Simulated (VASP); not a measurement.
VASP runs on CsSrF3 (space group Pm-3m) share one base input (PBEsol GGA, plane waves, VASP's PBE PAW potentials (set 64)) and change the settings named in each case.

File POSCAR:
```
CsSrF3
1.0
  4.7632500000   0.0000000000   0.0000000000
  0.0000000000   4.7632500000   0.0000000000
  0.0000000000   0.0000000000   4.7632500000
Cs Sr F
1 1 3
Cart
  0.0000000000   0.0000000000   0.0000000000
  2.3816250000   2.3816250000   2.3816250000
  0.0000000000   2.3816250000   2.3816250000
  2.3816250000   0.0000000000   2.3816250000
  2.3816250000   2.3816250000   0.0000000000
```

**INCAR**
```
ISIF  =  2   ! forces and stress, cell fixed
ISMEAR  =  -1   ! Fermi-Dirac
LMAXMIX  =  4   ! l cut-off of mixed one-centre charges
SYSTEM  =  CsSrF3
SIGMA  =  0.02   ! width (eV)
PREC  =  Accurate
EDIFF  =  1E-6   ! SCF stop (eV)
LREAL  =  .False.
GGA  =  PS   ! PBEsol
NELM  =  100   ! most electronic steps
ENCUT  =  400
LCHARG  =  .False.
LWAVE  =  .False.
LASPH  =  .True.   ! aspherical one-centre terms
ALGO  =  Normal   ! blocked Davidson
```

File KPOINTS:
```
Automatic mesh
0
Gamma
4 4 4
0 0 0
```

POTCAR, in this order: Cs_sv Sr_sv F (PBE.64 set). Program: vasp_std.

```json
[
 {"change": "base run", "E(σ→0) (eV/atom)": "-5.1506", "pressure (GPa)": "-5.47"},
 {"change": "GGA removed, POTCAR Cs_sv Sr_sv F (LDA.64 set)", "E(σ→0) (eV/atom)": "-5.4358", "pressure (GPa)": "[?]"},
 {"change": "GGA_COMPAT = .FALSE., LNONCOLLINEAR = .TRUE., LSORBIT = .TRUE., MAGMOM = 0.0 0.0 0.0 0.0 0.0 0.0 0.0 0.0 0.0 0.0 0.0 0.0 0.0 0.0 0.0, program vasp_ncl", "E(σ→0) (eV/atom)": "-5.2005", "pressure (GPa)": "-5.47"},
 {"change": "KPOINTS 3×3×3 Γ-centred mesh", "E(σ→0) (eV/atom)": "-5.1484", "pressure (GPa)": "-5.52"}
]
```

Question: Some entries are withheld; supply them.

Answer: 
- GGA removed, POTCAR Cs_sv Sr_sv F (LDA.64 set), pressure (GPa): -7.84

Energies of different potentials or functionals have different zeros.  Unless said otherwise, spin-orbit coupling is left out, though it shifts the bands of the heavy elements here. At 400 eV the pressure can carry a Pulay error.

Left out are runs that ran out of time, are held back, or changed the cell or the kind of run, fixed moments of cells without a moment, rows past the twelfth, gaps on odd meshes, pressures of charged cells and columns that move by less than the noise.

The structure comes from a computed database's CsSrF3 entry; how it stands against other phases isn't given here. The cell was not relaxed at this level.
